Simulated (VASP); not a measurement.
# CaO in VASP: how settings move the PBE single point

The PBE single point of CaO built on the rocksalt prototype, under -1.0 % biaxial strain in x and y, free along z is repeated with altered inputs. Which of them can be trusted?

The runs shown are made with VASP 6.6.1. PAW datasets, plane waves. The values are computed, spin-unpolarised (in the reference), and not measurements.

### 1 Starting point

The cell comes from an earlier relaxation with r2SCAN in another program, then strained, with the atoms relaxed again. Some of the altered inputs switch spin polarisation on.

It is tetragonal, I4/mmm (No. 139); conventional cell a = 3.357 Å, c = 4.819 Å, 13.57 Å³ an atom. Ca has 6 O at 2.37–2.41 Å; O has 6 Ca at 2.37–2.41 Å.

The structure in full:

```
CELL_PARAMETERS angstrom
0.00000 2.37357 2.40954
2.37357 0.00000 2.40954
2.37357 2.37357 0.00000
ATOMIC_POSITIONS crystal
Ca 0.00000 0.00000 0.00000
O 0.50000 0.50000 0.50000
```

### 2 Baseline

Contents of INCAR:

```
ENCUT = 520.000000
SIGMA = 0.020000
EDIFF = 1.00e-07
GGA = PE
PREC = Accurate
IBRION = -1
ISIF = 2
ISMEAR = -1
NBANDS = 15
NELM = 120
NSW = 0
LASPH = .TRUE.
LCHARG = .TRUE.
LELF = .TRUE.
LWAVE = .FALSE.
LREAL = .FALSE.
```

Contents of KPOINTS:

```
KPOINTS created by Atomic Simulation Environment
0
Gamma
10 10 10
0 0 0
```

Contents of POSCAR:

```
Ca O
 1.0000000000000000
     0.0000000000000000    2.3735746124000001    2.4095378640999998
     2.3735746124000001    0.0000000000000000    2.4095378640999998
     2.3735746124000001    2.3735746124000001    0.0000000000000000
 Ca  O
   1   1
Cartesian
  0.0000000000000000  0.0000000000000000  0.0000000000000000
  2.3735746124000006  2.3735746124000006  2.4095378640999998
```

A file KPOINTS_OPT adds named points for the levels; it doesn't enter the self-consistent loop.

Potentials: the recommended PBE PAW datasets, 16 valence electrons.

Run with:

```console
$ mpirun -np 1 vasp_std
```

The closing lines of the self-consistent loop in OSZICAR:

```text
DAV:  12    -0.127846453397E+02    0.52181E-06   -0.70506E-06  3634   0.252E-02    0.230E-03
DAV:  13    -0.127846454657E+02   -0.12602E-06   -0.25480E-07  3929   0.455E-03    0.317E-04
DAV:  14    -0.127846454611E+02    0.45961E-08   -0.16665E-08  1824   0.125E-03
   1 F= -.12784645E+02 E0= -.12784645E+02  d E =-.278501E-10
```

Run time: 32 s. Hardware: 1 MPI rank of Intel Xeon Platinum 8488C, shared host; peak memory 0.21 GiB.

It gives: energy (σ→0) -12.7846 eV, pressure 4.99 GPa, gap on the mesh 3.60 eV.

### 3 Altered input 1

Edit INCAR of step 2 so:

```diff
@@ -12,5 +12,6 @@
 LASPH = .TRUE.
-LCHARG = .TRUE.
-LELF = .TRUE.
+LCHARG = .FALSE.
 LWAVE = .FALSE.
-LREAL = .FALSE.
+MAXMIX = 10
+ALGO = VeryFast
+LREAL = Auto
```

KPOINTS is that of step 2.

POSCAR is that of step 2.

Run with:

```console
$ mpirun -np 1 vasp_std
```

Printed to the terminal (iteration lines stand in OSZICAR):

```text
POSCAR found type information on POSCAR CaO
 POSCAR found :  2 types and       2 ions
 -----------------------------------------------------------------------------
|                                                                             |
|                                                                             |
|     You have a (more or less) 'small supercell' and for smaller cells       |
|     it is recommended to use the reciprocal-space projection scheme!        |
|     The real-space optimization is not efficient for small cells and it     |
|     is also less accurate ...                                               |
|     Therefore, set LREAL=.FALSE. in the INCAR file.                         |
|                                                                             |
 -----------------------------------------------------------------------------

 LDA part: xc-table for (Slater+PW92), standard interpolation
 POSCAR, INCAR and KPOINTS ok, starting setup
 FFT: planning ... GRIDC
 FFT: planning ... GRID_SOFT
 FFT: planning ... GRID
 WAVECAR not read
 entering main loop
WARNING in EDDRMM: call to ZHEGV failed, returncode =   8  4     14
WARNING in EDDRMM: call to ZHEGV failed, returncode =   8  4      6
WARNING in EDDRMM: call to ZHEGV failed, returncode =   8  4      8
WARNING in EDDRMM: call to ZHEGV failed, returncode =   8  4     12
WARNING in EDDRMM: call to ZHEGV failed, returncode =   8  4     12
 num prob  num prob WARNING in EDDRMM: call to ZHEGV failed, returncode =   6  3     10
WARNING in EDDRMM: call to ZHEGV failed, returncode =   6  3      6
WARNING in EDDRMM: call to ZHEGV failed, returncode =   6  3      7
WARNING in EDDRMM: call to ZHEGV failed, returncode =   8  4     13
WARNING in EDDRMM: call to ZHEGV failed, returncode =   6  3     10
 num prob RMM:  26    -0.127851453994E+02   -0.10586E-05   -0.79128E-06  4979   0.110E-02    0.341E-04
 num prob  num prob  num prob WARNING in EDDRMM: call to ZHEGV failed, returncode =   8  4      4
WARNING in EDDRMM: call to ZHEGV failed, returncode =   6  3      2
 num prob  num prob WARNING in EDDRMM: call to ZHEGV failed, returncode =   8  4      3
 num prob  num prob  num prob  num prob  num prob WARNING in EDDRMM: call to ZHEGV failed, returncode =   6  3     11
 num prob  num prob RMM:  29    -0.127851463464E+02   -0.12996E-06   -0.10451E-06  4024   0.404E-03    0.238E-04
 num prob WARNING in EDDRMM: call to ZHEGV failed, returncode =   6  3     14
 num prob  num prob WARNING in EDDRMM: call to ZHEGV failed, returncode =   6  3      8
 num prob RMM:  30    -0.127851464013E+02   -0.54898E-07   -0.55228E-07  3641   0.298E-03
```

OSZICAR, cut to the lines that bear on the results:

```text
N       E                     dE             d eps       ncg     rms          rms(c)
RMM:   1     0.120642148380E+03    0.12064E+03   -0.61742E+03  1530   0.877E+02
RMM:   2     0.610405262167E+01   -0.11454E+03   -0.14038E+03  1530   0.232E+02
RMM:   3    -0.494765782998E+01   -0.11052E+02   -0.20429E+02  1530   0.908E+01
RMM:   4    -0.127762120310E+02   -0.78286E+01   -0.48348E+01  1530   0.491E+01
RMM:   5    -0.139951889377E+02   -0.12190E+01   -0.10006E+01  1530   0.226E+01
RMM:   6    -0.142742140165E+02   -0.27903E+00   -0.25326E+00  1530   0.117E+01
RMM:   7    -0.143759733456E+02   -0.10176E+00   -0.10015E+00  1530   0.697E+00
RMM:   8    -0.144288918157E+02   -0.52918E-01   -0.52838E-01  1530   0.496E+00
RMM:   9    -0.144673085975E+02   -0.38417E-01   -0.38780E-01  5599   0.364E+00
RMM:  10    -0.144897647018E+02   -0.22456E-01   -0.19991E-01  5973   0.184E+00
[... 10 lines left out ...]
RMM:  21    -0.127851069222E+02   -0.52084E-04   -0.41937E-04  5848   0.826E-02    0.139E-02
RMM:  22    -0.127851276622E+02   -0.20740E-04   -0.16927E-04  5801   0.517E-02    0.549E-03
RMM:  23    -0.127851374957E+02   -0.98335E-05   -0.76658E-05  5755   0.338E-02    0.376E-03
RMM:  24    -0.127851421166E+02   -0.46209E-05   -0.34059E-05  5620   0.231E-02    0.123E-03
RMM:  25    -0.127851443408E+02   -0.22242E-05   -0.16480E-05  5274   0.157E-02    0.568E-04
RMM:  26    -0.127851453994E+02   -0.10586E-05   -0.79128E-06  4979   0.110E-02    0.341E-04
RMM:  27    -0.127851459506E+02   -0.55122E-06   -0.39182E-06  4646   0.783E-03    0.603E-05
RMM:  28    -0.127851462164E+02   -0.26579E-06   -0.19813E-06  4320   0.559E-03    0.907E-05
RMM:  29    -0.127851463464E+02   -0.12996E-06   -0.10451E-06  4024   0.404E-03    0.238E-04
RMM:  30    -0.127851464013E+02   -0.54898E-07   -0.55228E-07  3641   0.298E-03
   1 F= -.12785146E+02 E0= -.12785146E+02  d E =-.229250E-12
```

Parts of OUTCAR:

```text
k-points           NKPTS =    102   k-points in BZ     NKDIM =    102   number of bands    NBANDS=     15

   NELECT =      16.0000    total number of electrons

   dimension x,y,z NGX =    28 NGY =   28 NGZ =   28
   dimension x,y,z NGXF=    56 NGYF=   56 NGZF=   56

  energy-cutoff  :      520.00
  volume of cell :       27.15
      direct lattice vectors                 reciprocal lattice vectors
     0.000000000  2.373574612  2.409537864    -0.210652742  0.210652742  0.207508671
     2.373574612  0.000000000  2.409537864     0.210652742 -0.210652742  0.207508671
     2.373574612  2.373574612  0.000000000     0.210652742  0.210652742 -0.207508671

 k-points in reciprocal lattice and weights: KPOINTS created by Atomic Simulation Env
   0.00000000  0.00000000  0.00000000       0.001
   0.10000000 -0.00000000  0.00000000       0.008
   0.20000000 -0.00000000  0.00000000       0.008
   0.30000000  0.00000000  0.00000000       0.008
   0.40000000  0.00000000  0.00000000       0.008
   0.50000000 -0.00000000  0.00000000       0.004
   0.10000000  0.10000000  0.00000000       0.002
   0.20000000  0.10000000  0.00000000       0.008
[... 94 more k-points ...]

 E-fermi :   2.9505

 k-point     1 :       0.0000    0.0000    0.0000
  band No.  band energies     occupation
      1     -35.0684      2.00000
      2     -15.8229      2.00000
      3     -15.8120      2.00000
      4     -15.8120      2.00000
      5     -13.0992      2.00000
      6       2.4511      2.00000
      7       2.4904      2.00000
      8       2.4905      2.00000
      9       7.3639      0.00000
     10       8.6884      0.00000
     11       8.7931      0.00000
     12       8.7931      0.00000
     13      10.2410      0.00000
     14      10.3701      0.00000
     15      17.6913      0.00000

 k-point     2 :       0.1000   -0.0000    0.0000
  band No.  band energies     occupation
      1     -35.0576      2.00000
      2     -15.9746      2.00000
      3     -15.8258      2.00000
      4     -15.8167      2.00000
      5     -12.9340      2.00000
      6       2.1111      2.00000
      7       2.3218      2.00000
      8       2.3439      2.00000
      9       7.8232      0.00000
     10       8.7173      0.00000
     11       8.9117      0.00000
     12       8.9652      0.00000
     13      10.4885      0.00000
     14      10.6224      0.00000
     15      18.1050      0.00000

 k-point     3 :       0.2000   -0.0000    0.0000
  band No.  band energies     occupation
      1     -35.0294      2.00000
      2     -16.3277      2.00000
      3     -15.8425      2.00000
      4     -15.8288      2.00000
      5     -12.5634      2.00000
      6       1.3283      2.00000
      7       1.9769      2.00000
      8       1.9929      2.00000
      9       8.6767      0.00000
     10       8.9543      0.00000
     11       9.3996      0.00000
     12       9.4412      0.00000
     13      11.1296      0.00000
     14      11.2745      0.00000
     15      18.7333      0.00000

[... the tables of k-points 4 to 102 left out ...]

  Total        0.9991528      0.9991528      0.5389787      0.0000000      0.0000000      0.0000000
  in kB       58.9621019     58.9621019     31.8062653      0.0000000      0.0000000      0.0000000
  external PRESSURE =      49.9101564 kB  Pullay stress =       0.0000000 kB

 POSITION                                       TOTAL-FORCE (eV/Angst)
 -----------------------------------------------------------------------------------
      0.00000      0.00000      0.00000        -0.000000      0.000000      0.000000
      2.37357      2.37357      2.40954         0.000000     -0.000000      0.000000
 -----------------------------------------------------------------------------------
    total drift:                                0.000000      0.000000      0.000000

  FREE ENERGIE OF THE ION-ELECTRON SYSTEM (eV)
  ---------------------------------------------------
  free  energy   TOTEN  =       -12.7851464013 eV

  energy  without entropy=      -12.7851464013  energy(sigma->0) =      -12.78514640
```

It took 2.7 min on 1 MPI rank of Intel Xeon Platinum 8488C, shared host; peak memory 0.18 GiB.

Changed: MAXMIX = 10, ALGO = VeryFast, LREAL = Auto. The run ends normally. Against the reference the energy moves by -0.3 meV/atom.

### 4 Altered input 2

Contents of INCAR:

```
SIGMA = 0.020000
EDIFF = 1.00e-07
GGA = PE
PREC = Accurate
IBRION = -1
ISIF = 2
ISMEAR = -1
NBANDS = 15
NELM = 120
NSW = 0
LASPH = .TRUE.
LCHARG = .FALSE.
LWAVE = .FALSE.
LREAL = .FALSE.
ENCUT = 600
```

KPOINTS is that of step 2.

POSCAR is that of step 2.

Run with:

```console
$ mpirun -np 1 vasp_std
```

Printed to the terminal (iteration lines stand in OSZICAR):

```text
POSCAR found type information on POSCAR CaO
 POSCAR found :  2 types and       2 ions
 LDA part: xc-table for (Slater+PW92), standard interpolation
 POSCAR, INCAR and KPOINTS ok, starting setup
 FFT: planning ... GRIDC
 FFT: planning ... GRID_SOFT
 FFT: planning ... GRID
 WAVECAR not read
 entering main loop
```

OSZICAR:

```text
N       E                     dE             d eps       ncg     rms          rms(c)
DAV:   1     0.134568464469E+03    0.13457E+03   -0.91226E+03  3060   0.122E+03
DAV:   2    -0.871196909875E+01   -0.14328E+03   -0.13359E+03  3832   0.308E+02
DAV:   3    -0.143361059553E+02   -0.56241E+01   -0.55881E+01  3636   0.630E+01
DAV:   4    -0.145002311392E+02   -0.16413E+00   -0.16398E+00  4348   0.935E+00
DAV:   5    -0.145024598828E+02   -0.22287E-02   -0.22287E-02  3575   0.981E-01    0.857E+00
DAV:   6    -0.128592251478E+02    0.16432E+01   -0.50095E+00  3537   0.221E+01    0.353E+00
DAV:   7    -0.127907505733E+02    0.68475E-01   -0.40428E-01  3487   0.666E+00    0.179E+00
DAV:   8    -0.127881614918E+02    0.25891E-02   -0.76431E-02  3964   0.298E+00    0.429E-01
DAV:   9    -0.127864961452E+02    0.16653E-02   -0.48741E-03  3200   0.597E-01    0.109E-01
DAV:  10    -0.127871419395E+02   -0.64579E-03   -0.72536E-04  3781   0.246E-01    0.403E-02
DAV:  11    -0.127871179899E+02    0.23950E-04   -0.54343E-05  3715   0.861E-02    0.803E-03
DAV:  12    -0.127871174508E+02    0.53909E-06   -0.73885E-06  3585   0.261E-02    0.253E-03
DAV:  13    -0.127871175626E+02   -0.11176E-06   -0.28081E-07  3938   0.486E-03    0.329E-04
DAV:  14    -0.127871175626E+02   -0.53888E-10   -0.19853E-08  1866   0.137E-03
   1 F= -.12787118E+02 E0= -.12787118E+02  d E =-.265282E-10
```

From OUTCAR:

```text
k-points           NKPTS =    102   k-points in BZ     NKDIM =    102   number of bands    NBANDS=     15

   NELECT =      16.0000    total number of electrons

   dimension x,y,z NGX =    28 NGY =   28 NGZ =   28
   dimension x,y,z NGXF=    56 NGYF=   56 NGZF=   56

  energy-cutoff  :      600.00
  volume of cell :       27.15
      direct lattice vectors                 reciprocal lattice vectors
     0.000000000  2.373574612  2.409537864    -0.210652742  0.210652742  0.207508671
     2.373574612  0.000000000  2.409537864     0.210652742 -0.210652742  0.207508671
     2.373574612  2.373574612  0.000000000     0.210652742  0.210652742 -0.207508671

 k-points in reciprocal lattice and weights: KPOINTS created by Atomic Simulation Env
   0.00000000  0.00000000  0.00000000       0.001
   0.10000000 -0.00000000  0.00000000       0.008
   0.20000000 -0.00000000  0.00000000       0.008
   0.30000000  0.00000000  0.00000000       0.008
   0.40000000  0.00000000  0.00000000       0.008
   0.50000000 -0.00000000  0.00000000       0.004
   0.10000000  0.10000000  0.00000000       0.002
   0.20000000  0.10000000  0.00000000       0.008
[... 94 more k-points ...]

 E-fermi :   2.8494

 k-point     1 :       0.0000    0.0000    0.0000
  band No.  band energies     occupation
      1     -35.0689      2.00000
      2     -15.8238      2.00000
      3     -15.8128      2.00000
      4     -15.8128      2.00000
      5     -13.1006      2.00000
      6       2.4495      2.00000
      7       2.4890      2.00000
      8       2.4890      2.00000
      9       7.3630      0.00000
     10       8.6879      0.00000
     11       8.7925      0.00000
     12       8.7925      0.00000
     13      10.2406      0.00000
     14      10.3697      0.00000
     15      17.6916      0.00000

 k-point     2 :       0.1000   -0.0000    0.0000
  band No.  band energies     occupation
      1     -35.0582      2.00000
      2     -15.9754      2.00000
      3     -15.8266      2.00000
      4     -15.8175      2.00000
      5     -12.9354      2.00000
      6       2.1096      2.00000
      7       2.3202      2.00000
      8       2.3423      2.00000
      9       7.8224      0.00000
     10       8.7168      0.00000
     11       8.9112      0.00000
     12       8.9647      0.00000
     13      10.4881      0.00000
     14      10.6219      0.00000
     15      18.1052      0.00000

 k-point     3 :       0.2000   -0.0000    0.0000
  band No.  band energies     occupation
      1     -35.0299      2.00000
      2     -16.3285      2.00000
      3     -15.8433      2.00000
      4     -15.8296      2.00000
      5     -12.5650      2.00000
      6       1.3268      2.00000
      7       1.9754      2.00000
      8       1.9913      2.00000
      9       8.6762      0.00000
     10       8.9533      0.00000
     11       9.3990      0.00000
     12       9.4406      0.00000
     13      11.1290      0.00000
     14      11.2739      0.00000
     15      18.7245      0.00000

[... the tables of k-points 4 to 102 left out ...]

  Total        0.9800341      0.9800341      0.5202830      0.0000000     -0.0000000     -0.0000000
  in kB       57.8338702     57.8338702     30.7029912      0.0000000     -0.0000000     -0.0000000
  external PRESSURE =      48.7902439 kB  Pullay stress =       0.0000000 kB

 POSITION                                       TOTAL-FORCE (eV/Angst)
 -----------------------------------------------------------------------------------
      0.00000      0.00000      0.00000         0.000000     -0.000000     -0.000000
      2.37357      2.37357      2.40954        -0.000000      0.000000      0.000000
 -----------------------------------------------------------------------------------
    total drift:                                0.000000      0.000000      0.000000

  FREE ENERGIE OF THE ION-ELECTRON SYSTEM (eV)
  ---------------------------------------------------
  free  energy   TOTEN  =       -12.7871175626 eV

  energy  without entropy=      -12.7871175626  energy(sigma->0) =      -12.78711756
```

Wall time 39 s (1 MPI rank of Intel Xeon Platinum 8488C, shared host); peak memory 0.2 GiB.

Changed: ENCUT = 600. VASP runs to the end. Against the reference the energy moves by -1.2 meV/atom. Fewer plane waves can only raise the energy, and the lower cutoff does lie higher.

(Part 1 of 2 ends here.)
